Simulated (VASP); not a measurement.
Calculation: LDA (Ceperley-Alder, Perdew-Zunger), VASP's LDA PAW potentials (set 64) (plane waves; VASP 6.6.1).

VASP input:

**KPOINTS**
```
Automatic mesh
0
Gamma
9 9 9
0 0 0
```

INCAR:
```
! general
SYSTEM   =  GaN
PREC     =  Accurate
ENCUT    =  520   ! plane-wave cut-off (eV)
LREAL    =  .FALSE.
LASPH    =  .TRUE.

! electronic loop
EDIFF    =  1E-6   ! SCF stop (eV)
NELM     =  100
ALGO     =  Normal
LMAXMIX  =  4

! smearing
ISMEAR   =  0
SIGMA    =  0.05   ! width (eV)

! ions
IBRION   =  2   ! conjugate gradients
NSW      =  60   ! most ionic steps
ISIF     =  3
EDIFFG   =  -0.01

! output
LWAVE    =  .FALSE.
LCHARG   =  .FALSE.
```

**POSCAR**
```
GaN
1.0
  0.0000000000   2.2320113092   2.2320113092
  2.2320113092   0.0000000000   2.2320113092
  2.2320113092   2.2320113092   0.0000000000
Ga N
1 1
Cart
  0.0000000000   0.0000000000   0.0000000000
  1.1160056546   1.1160056546   1.1160056546
```

POTCAR, in this order: Ga_d N (LDA.64 set). Program: vasp_std.

The resulting files:

OSZICAR:
```
       N       E                     dE             d eps       ncg     rms          rms(c)
DAV:   1     0.865019708196E+02    0.86502E+02   -0.98308E+03   971   0.253E+03
DAV:   2    -0.903293569706E+01   -0.95535E+02   -0.90354E+02  1025   0.358E+02
DAV:   3    -0.159076748226E+02   -0.68747E+01   -0.68301E+01  1040   0.869E+01
DAV:   4    -0.160103790388E+02   -0.10270E+00   -0.10260E+00  1075   0.111E+01
DAV:   5    -0.160116467518E+02   -0.12677E-02   -0.12677E-02  1000   0.119E+00    0.760E+00
DAV:   6    -0.139970284722E+02    0.20146E+01   -0.60272E+00  1333   0.506E+01    0.269E+00
DAV:   7    -0.139723950835E+02    0.24633E-01   -0.30447E-01   915   0.737E+00    0.169E+00
DAV:   8    -0.139481127020E+02    0.24282E-01   -0.80815E-02   988   0.383E+00    0.695E-01
DAV:   9    -0.139442474777E+02    0.38652E-02   -0.19217E-02  1293   0.336E+00    0.183E-01
DAV:  10    -0.139442388929E+02    0.85848E-05   -0.21626E-03  1203   0.793E-01    0.613E-02
DAV:  11    -0.139441864562E+02    0.52437E-04   -0.26180E-04  1354   0.321E-01    0.827E-03
DAV:  12    -0.139441879680E+02   -0.15118E-05   -0.19979E-05   955   0.651E-02    0.380E-03
DAV:  13    -0.139441879970E+02   -0.29021E-07   -0.75163E-07   532   0.978E-03
   1 F= -.13944188E+02 E0= -.13944188E+02  d E =-.139442E+02
```

**OUTCAR**
```
------------------------ aborting loop because EDIFF is reached ----------------------------------------
  FORCE on cell =-STRESS in cart. coord.  units (eV):
  Direction    XX          YY          ZZ          XY          YZ          ZX
  --------------------------------------------------------------------------------------
  Total       -0.0106040     -0.0106040     -0.0106040     -0.0000000      0.0000000     -0.0000000
  in kB       -0.7639445     -0.7639445     -0.7639445     -0.0000000      0.0000000     -0.0000000
  external PRESSURE =      -0.7639445 kB  Pullay stress =       0.0000000 kB
  volume of cell :       22.24
      direct lattice vectors                 reciprocal lattice vectors
     0.000000000  2.232011309  2.232011309    -0.224013202  0.224013202  0.224013202
     2.232011309  0.000000000  2.232011309     0.224013202 -0.224013202  0.224013202
     2.232011309  2.232011309  0.000000000     0.224013202  0.224013202 -0.224013202
  FREE ENERGIE OF THE ION-ELECTRON SYSTEM (eV)
  ---------------------------------------------------
  free  energy   TOTEN  =       -13.9441879970 eV

  energy  without entropy=      -13.9441879970  energy(sigma->0) =      -13.94418800

 reached required accuracy - stopping structural energy minimisation
```
(Selected blocks of OUTCAR.)

**OUTCAR**
```
 val. band max:        5.3531342375   @ k =   0.0000   0.0000   0.0000

 cond. band min:       7.2874543507   @ k =   0.0000   0.0000   0.0000


 Fermi energy:         5.6085505894

 k-point     1 :       0.0000    0.0000    0.0000
  band No.  band energies     occupation
      1     -10.7026      2.00000
      2      -8.2303      2.00000
      3      -8.2303      2.00000
      4      -8.2303      2.00000
      5      -7.8824      2.00000
      6      -7.8824      2.00000
      7       5.3531      2.00000
      8       5.3531      2.00000
      9       5.3531      2.00000
     10       7.2875      0.00000
     11      15.6425      0.00000
     12      15.6425      0.00000
     13      15.6425      0.00000

 k-point     2 :       0.1111    0.0000    0.0000
  band No.  band energies     occupation
      1     -10.5578      2.00000
      2      -8.2123      2.00000
      3      -8.2123      2.00000
      4      -8.1816      2.00000
      5      -7.8841      2.00000
      6      -7.8841      2.00000
      7       4.0833      2.00000
      8       5.2162      2.00000
      9       5.2162      2.00000
     10       8.2298      0.00000
     11      15.0527      0.00000
     12      15.8465      0.00000
     13      15.8465      0.00000

 k-point     3 :       0.2222    0.0000    0.0000
  band No.  band energies     occupation
      1     -10.2118      2.00000
      2      -8.1734      2.00000
      3      -8.1734      2.00000
      4      -7.9567      2.00000
      5      -7.8809      2.00000
      6      -7.8809      2.00000
      7       1.9818      2.00000
      8       4.8946      2.00000
      9       4.8946      2.00000
     10       9.3475      0.00000
     11      14.2472      0.00000
     12      16.1136      0.00000
     13      16.1136      0.00000

 k-point     4 :       0.3333    0.0000    0.0000
  band No.  band energies     occupation
      1      -9.8992      2.00000
      2      -8.1448      2.00000
      3      -8.1448      2.00000
...
```

The compound is GaN in the zinc blende structure, a metastable form; wurtzite is the usual one. It was relaxed first. The start is the result of an earlier pass.
